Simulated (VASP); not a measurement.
Data:

```xyz
4
Lattice="2.2528 -3.8735 0.0000 2.2528 3.8735 0.0000 0.0000 0.0000 4.6170" Properties=species:S:1:pos:R:3 pbc="T T T"
Ga     2.2528     2.6673     4.2393
Ga     2.2528     1.2062     1.9308
Ga     2.2528    -1.1062     2.6862
Ga     2.2528    -2.6673     0.3777
```

Level of theory: PBE GGA, VASP's PBE PAW potentials (set 64) (plane waves; VASP). Numerical set-up: 480 eV cut-off, 8×8×6 Γ-centred mesh, first-order Methfessel-Paxton smearing of 0.10 eV, potentials Ga_d.

Q: Estimate the energy per atom (σ→0), largest force, band gap (on the k-mesh) with the smallest direct gap where there is one.

A: 
The band gap (on the k-mesh) comes out as none (metal, semimetal or under 0.01 eV), the energy per atom (σ→0) comes out as -2.895 eV/atom and the largest force is 0.685 eV/Å.

The compound is Ga in the alpha structure. This cell was strained or had an atom moved on purpose.
